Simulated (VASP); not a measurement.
# B₂PH₃ClF: constrained RPA: how the levels kept from screening move one pair's Coulomb integrals

B₂PH₃ClF, molecule in box, 8 atoms in the cell. PBE, constrained RPA for the effective Coulomb interaction; PAW potentials B_GW, P_GW, F_GW, Cl_GW, H_GW (PBE set).

Room added around the molecule (Å): 8; Target states: HOMO and LUMO; Empty bands asked for: 449; Cutoff of the response function (eV): 80.

## Input

INCAR.step1:
```
SYSTEM = B2PH3ClF
ENCUT = 490 ; PREC = Accurate
ISMEAR = -1 ; SIGMA = 0.02
LASPH = .True. ; EDIFF = 1E-7
GGA = PE ; ALGO = Normal
NELM = 150 ; LWAVE = .True.
LCHARG = .False.
```

INCAR.step2, as INCAR.step1 but for:
```
- NELM = 150
+ NELM = 40
+ NELMIN = 12
+ NBANDS = 463
+ LOPTICS = .True.
```

INCAR.step3:
```
SYSTEM = B2PH3ClF
ENCUT = 490 ; PREC = Accurate
ISMEAR = -1 ; SIGMA = 0.02
LASPH = .True. ; GGA = PE
ALGO = CRPA ; NBANDS = 464
ENCUTGW = 80 ; PRECFOCK = Fast
LOCALIZED_BASIS = BLOCH ; LWAVE = .False.
LCHARG = .False. ; NTARGET_STATES = 14 15
```

INCAR.step4, as INCAR.step3 but for:
```
+ NCRPA_BANDS = 14 15
```

INCAR.step5 to INCAR.step6 change the same tag again: NCRPA_BANDS = 13 14 15 16, 12 13 14 15 16 17.

KPOINTS:
```
k-points
0
Gamma
  1 1 1
```

POSCAR:
```
B2PH3ClF
1.0
   10.2700000000      0.0000000000      0.0000000000
    0.0000000000     11.2100000000      0.0000000000
    0.0000000000      0.0000000000     12.9600000000
B P F Cl H
2 1 1 1 3
Direct
    0.4639873400      0.5520651200      0.6201890500
    0.5140555000      0.5041614700      0.3895486100
    0.4945813000      0.4368733300      0.5220563300
    0.4605598900      0.4528412100      0.3085223800
    0.6105696200      0.6306824300      0.3706983000
    0.3949026300      0.5297100900      0.6914776200
    0.5228675800      0.6433050800      0.6143017000
    0.3894303800      0.3566949200      0.5155980000
```

Commands (each step's output is kept before the next begins):
```
cat potpaw_PBE.64/B_GW/POTCAR potpaw_PBE.64/P_GW/POTCAR potpaw_PBE.64/F_GW/POTCAR potpaw_PBE.64/Cl_GW/POTCAR potpaw_PBE.64/H_GW/POTCAR > POTCAR
cp INCAR.step1 INCAR
mpirun -np 4 vasp_std > vasp.out
cp INCAR.step2 INCAR
mpirun -np 4 vasp_std > vasp.out
cp INCAR.step3 INCAR
mpirun -np 4 vasp_std > vasp.out
rm WFULL*.tmp
cp INCAR.step4 INCAR
mpirun -np 4 vasp_std > vasp.out
rm WFULL*.tmp
cp INCAR.step5 INCAR
mpirun -np 4 vasp_std > vasp.out
rm WFULL*.tmp
cp INCAR.step6 INCAR
mpirun -np 4 vasp_std > vasp.out
```

## Result

- Smallest screened Coulomb mean in the table (eV): 6.40
- Largest (eV): 6.55

The same integrals with different levels kept from screening:

| Transitions left out of the screening | Number of target states | Screened Coulomb mean (eV) | Screened exchange between states (eV) | Bare exchange between states (eV) |
|---|---|---|---|---|
| nothing | 2 | 6.40 | 0.43 | 1.28 |
| HOMO and LUMO (bands 14 to 15) | 2 | 6.45 | 0.70 | 1.28 |
| HOMO-1 to LUMO+1 (bands 13 to 16) | 2 | 6.53 | 0.71 | 1.28 |
| HOMO-2 to LUMO+2 (bands 12 to 17) | 2 | 6.55 | 0.72 | 1.28 |

Target levels:

| Band | Energy (eV) | Occupation |
|---|---|---|
| 14 | -6.38 | 1.00 |
| 15 | -2.49 | 0.00 |

VASP 6.6.1 took 405 s on 4 cores (Intel Xeon Platinum 8259CL @ 2.50GHz (Skylake/Cascade Lake)), a shared host.
